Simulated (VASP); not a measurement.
Calculation: PBE GGA, VASP's PBE PAW potentials (set 64) (plane waves; VASP 6.6.1).

Input for VASP

File KPOINTS:
```
Automatic
0
Gamma
  8 8 4
```

POSCAR:
```
ZrSe2
1
    3.8083917373     0.0000000000     0.0000000000
   -1.9041958687     3.2981642737     0.0000000000
    0.0000000000     0.0000000000     6.8370137914
Zr Se
1 2
Direct
  0.0000000000   0.0000000000   0.0000000000
  0.6666670000   0.3333330000   0.7558800000
  0.3333330000   0.6666670000   0.2441200000
```

**INCAR**
```
! general
SYSTEM =ZrSe2
PREC   =Normal
ENCUT  =400
LREAL  =.FALSE.
LASPH  =.TRUE.

! electronic loop
EDIFF  =1E-5
NELM   =100
NELMIN =4
ALGO   =Fast
LMAXMIX=4

! smearing
ISMEAR =0
SIGMA  =0.05

! functional
GGA    =PE

! ions
IBRION =2
NSW    =20
ISIF   =2
EDIFFG =-0.03

! output
LWAVE  =.FALSE.
LCHARG =.FALSE.
```

POTCAR, in this order: Zr_sv Se (PBE.64 set). Program: vasp_std.

What VASP printed:

OSZICAR:
```
       N       E                     dE             d eps       ncg     rms          rms(c)
DAV:   1     0.149598749676E+03    0.14960E+03   -0.10124E+04  1120   0.110E+03
DAV:   2    -0.128592975073E+02   -0.16246E+03   -0.16057E+03  1496   0.272E+02
DAV:   3    -0.211805834717E+02   -0.83213E+01   -0.83110E+01  1984   0.588E+01
DAV:   4    -0.213379782684E+02   -0.15739E+00   -0.15736E+00  1528   0.715E+00
DAV:   5    -0.213417272133E+02   -0.37489E-02   -0.37486E-02  1760   0.832E-01    0.119E+01
RMM:   6    -0.195142599789E+02    0.18275E+01   -0.52243E+00  1260   0.117E+01    0.472E+00
RMM:   7    -0.195279422058E+02   -0.13682E-01   -0.13197E+00  1425   0.531E+00    0.218E+00
RMM:   8    -0.195368612680E+02   -0.89191E-02   -0.32001E-01  1359   0.311E+00    0.957E-01
RMM:   9    -0.195268584493E+02    0.10003E-01   -0.24856E-01  1460   0.254E+00    0.717E-01
RMM:  10    -0.195207455292E+02    0.61129E-02   -0.51990E-02  1425   0.145E+00    0.240E-01
RMM:  11    -0.195234038757E+02   -0.26583E-02   -0.26127E-02  1575   0.744E-01    0.184E-01
RMM:  12    -0.195239085630E+02   -0.50469E-03   -0.71072E-03  1612   0.413E-01    0.504E-02
RMM:  13    -0.195242394950E+02   -0.33093E-03   -0.33074E-03  1630   0.238E-01    0.570E-02
RMM:  14    -0.195243296536E+02   -0.90159E-04   -0.12116E-03  1549   0.222E-01    0.647E-02
RMM:  15    -0.195243656668E+02   -0.36013E-04   -0.66292E-04  1462   0.126E-01    0.322E-02
RMM:  16    -0.195243929291E+02   -0.27262E-04   -0.27059E-04  1237   0.637E-02    0.316E-02
RMM:  17    -0.195244045636E+02   -0.11634E-04   -0.11731E-04  1088   0.428E-02    0.368E-02
RMM:  18    -0.195244085867E+02   -0.40231E-05   -0.36944E-05   910   0.317E-02
   1 F= -.19524409E+02 E0= -.19524403E+02  d E =-.195244E+02
       N       E                     dE             d eps       ncg     rms          rms(c)
DAV:   1    -0.195667078194E+02   -0.42303E-01   -0.28893E+00  1200   0.805E+00    0.896E-01
RMM:   2    -0.195745629970E+02   -0.78552E-02   -0.10254E-01  1147   0.167E+00    0.293E-01
RMM:   3    -0.195756245524E+02   -0.10616E-02   -0.11884E-02  1282   0.628E-01    0.204E-01
RMM:   4    -0.195757281747E+02   -0.10362E-03   -0.25445E-03  1271   0.279E-01    0.371E-02
RMM:   5    -0.195757562675E+02   -0.28093E-04   -0.66878E-04  1289   0.134E-01    0.508E-02
RMM:   6    -0.195757718823E+02   -0.15615E-04   -0.18913E-04  1279   0.622E-02    0.641E-03
RMM:   7    -0.195757775131E+02   -0.56308E-05   -0.60008E-05  1001   0.326E-02
   2 F= -.19575778E+02 E0= -.19575777E+02  d E =-.513689E-01
       N       E                     dE             d eps       ncg     rms          rms(c)
DAV:   1    -0.195863859778E+02   -0.10614E-01   -0.40472E+00  1120   0.954E+00    0.111E+00
RMM:   2    -0.195973553719E+02   -0.10969E-01   -0.14291E-01  1143   0.200E+00    0.367E-01
RMM:   3    -0.195989107395E+02   -0.15554E-02   -0.17673E-02  1279   0.747E-01    0.261E-01
RMM:   4    -0.195990355518E+02   -0.12481E-03   -0.36852E-03  1249   0.338E-01    0.589E-02
RMM:   5    -0.195990509394E+02   -0.15388E-04   -0.10272E-03  1346   0.168E-01    0.638E-02
RMM:   6    -0.195990741816E+02   -0.23242E-04   -0.28493E-04  1319   0.731E-02    0.190E-02
RMM:   7    -0.195990827022E+02   -0.85206E-05   -0.89069E-05  1064   0.403E-02
   3 F= -.19599083E+02 E0= -.19599083E+02  d E =-.746741E-01
```

### OUTCAR
```
------------------------ aborting loop because EDIFF is reached ----------------------------------------
  FORCE on cell =-STRESS in cart. coord.  units (eV):
  Direction    XX          YY          ZZ          XY          YZ          ZX
  --------------------------------------------------------------------------------------
  Total       -0.1871387     -0.1871387     -0.1124282      0.0000000      0.0000000     -0.0000000
  in kB       -3.4913531     -3.4913537     -2.0975172      0.0000000      0.0000000     -0.0000000
  external PRESSURE =      -3.0267413 kB  Pullay stress =       0.0000000 kB
  volume of cell :       85.88
      direct lattice vectors                 reciprocal lattice vectors
     3.808391737  0.000000000  0.000000000     0.262578030  0.151599483  0.000000000
    -1.904195869  3.298164274  0.000000000     0.000000000  0.303198967  0.000000000
     0.000000000  0.000000000  6.837013791     0.000000000  0.000000000  0.146262686
  FREE ENERGIE OF THE ION-ELECTRON SYSTEM (eV)
  ---------------------------------------------------
  free  energy   TOTEN  =       -19.5990827022 eV

  energy  without entropy=      -19.5990827022  energy(sigma->0) =      -19.59908270

 reached required accuracy - stopping structural energy minimisation
```
(Selected blocks of OUTCAR.)

CONTCAR:
```
ZrSe2
   1.00000000000000
     3.8083917373000000    0.0000000000000000    0.0000000000000000
    -1.9041958687000000    3.2981642736999999    0.0000000000000000
     0.0000000000000000    0.0000000000000000    6.8370137914000004
  Zr              Se
     1     2
Direct
     0.0000000000000000    0.0000000000000000    0.0000000000000000
     0.6666669999999968    0.3333330000000032    0.7685363436796986
     0.3333330000000032    0.6666669999999968    0.2314636563203014
```

Without a dispersion term in the relaxation, distances and binding between the weakly bound layers, chains or molecules are unreliable, and so is what depends on them.

The structure comes from a computed database's ZrSe2 entry (P-3m1); how it stands against other phases isn't given here. This run relaxes the ions in a fixed cell. Symmetry was kept, so distortions that lower it aren't found.
